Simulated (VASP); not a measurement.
OSZICAR of a VASP run on CsI (space group Pm-3m):

OSZICAR:
```
       N       E                     dE             d eps       ncg     rms          rms(c)
DAV:   1    -0.238444240471E+04   -0.23844E+04   -0.47227E+03    24   0.726E+02
DAV:   2    -0.247013049700E+04   -0.85688E+02   -0.80283E+02    40   0.151E+02
DAV:   3    -0.247701701599E+04   -0.68865E+01   -0.68696E+01    32   0.480E+01
DAV:   4    -0.247712167748E+04   -0.10466E+00   -0.10464E+00    28   0.774E+00
DAV:   5    -0.699116293445E+01    0.24701E+04   -0.67389E+00    24   0.169E+01    0.339E+00
DAV:   6    -0.694628569120E+01    0.44877E-01   -0.61291E-01    28   0.402E+00    0.359E+00
DAV:   7    -0.693454848484E+01    0.11737E-01   -0.10791E-01    28   0.148E+00    0.272E+00
DAV:   8    -0.693161707107E+01    0.29314E-02   -0.21741E-02    28   0.758E-01    0.172E+00
DAV:   9    -0.693023274715E+01    0.13843E-02   -0.34017E-03    28   0.353E-01    0.992E-01
DAV:  10    -0.692978093190E+01    0.45182E-03   -0.89844E-04    28   0.208E-01    0.533E-01
DAV:  11    -0.692973231956E+01    0.48612E-04   -0.36014E-04    28   0.137E-01    0.271E-01
DAV:  12    -0.692978084936E+01   -0.48530E-04   -0.15764E-04    28   0.931E-02    0.135E-01
DAV:  13    -0.692983411405E+01   -0.53265E-04   -0.76745E-05    28   0.650E-02    0.683E-02
DAV:  14    -0.692987338547E+01   -0.39271E-04   -0.38697E-05    28   0.456E-02    0.373E-02
DAV:  15    -0.692989854138E+01   -0.25156E-04   -0.19165E-05    28   0.320E-02    0.230E-02
DAV:  16    -0.692991342092E+01   -0.14880E-04   -0.92558E-06    28   0.224E-02    0.159E-02
DAV:  17    -0.692992178197E+01   -0.83610E-05   -0.44293E-06    28   0.157E-02    0.116E-02
DAV:  18    -0.692992632198E+01   -0.45400E-05   -0.21245E-06    28   0.110E-02    0.862E-03
DAV:  19    -0.692992872086E+01   -0.23989E-05   -0.95345E-07    20   0.776E-03    0.622E-03
DAV:  20    -0.692992996922E+01   -0.12484E-05   -0.59552E-07    20   0.627E-03    0.471E-03
DAV:  21    -0.692993061708E+01   -0.64786E-06   -0.27085E-07    16   0.416E-03
   1 F= -.69299306E+01 E0= -.69299306E+01  d E =-.262897E-65
```

Which electronic solver shows in the log?

It is blocked Davidson (ALGO = Normal, or the opening steps of other solvers). The INCAR had ALGO = Normal.

Can the final energy be trusted as converged?

The calculation finished and met its thresholds. It stopped with EDIFF = 1E-6, NELM = 100 (PBE0 hybrid, plane waves, VASP's PBE PAW potentials (set 64)).

The structure comes from a computed database's CsI entry; how it stands against other phases isn't given here. The cell was not relaxed at this level. The k-mesh is coarse (spacing up to 0.66 per Å, 2π included), so the numbers may not be converged in it. The run is one of a series of settings (KPOINTS 2×2×2 Γ-centred mesh shifted by (0.5, 0.5, 0.5) against the base run), some of them coarse on purpose.
